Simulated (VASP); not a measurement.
OSZICAR of a VASP run on SnGe43H16:

**OSZICAR**
```
       N       E                     dE             d eps       ncg     rms          rms(c)
DAV:   1    -0.245555354862E+03   -0.24556E+03   -0.10386E-05  1500   0.349E-02    0.485E-03
DAV:   2    -0.245555347264E+03    0.75981E-05   -0.17894E-05  1460   0.506E-02    0.367E-03
DAV:   3    -0.245555343896E+03    0.33678E-05   -0.20410E-06  1260   0.181E-02    0.757E-04
DAV:   4    -0.245555344041E+03   -0.14499E-06   -0.14705E-06  1028   0.270E-03
   1 F= -.24555534E+03 E0= -.24555534E+03  d E =-.483431E-08
```

**Question.** Which electronic solver shows in the log?

**Answer.** It is blocked Davidson (ALGO = Normal, or the opening steps of other solvers). The INCAR had ALGO = Normal.

**Question.** Can the final energy be trusted as converged?

**Answer.** The run converged. It stopped with EDIFF = 1E-6, NELM = 100 (PBE GGA, plane waves, VASP's PBE PAW potentials (set 64)). This holds for the electrons only: it was a static run with the atoms held fixed, and the largest force on an atom was 0.06 eV/Å, so the energy isn't that of a tightly relaxed structure.

The cell is a thin slab with vacuum, built from Ge (diamond).
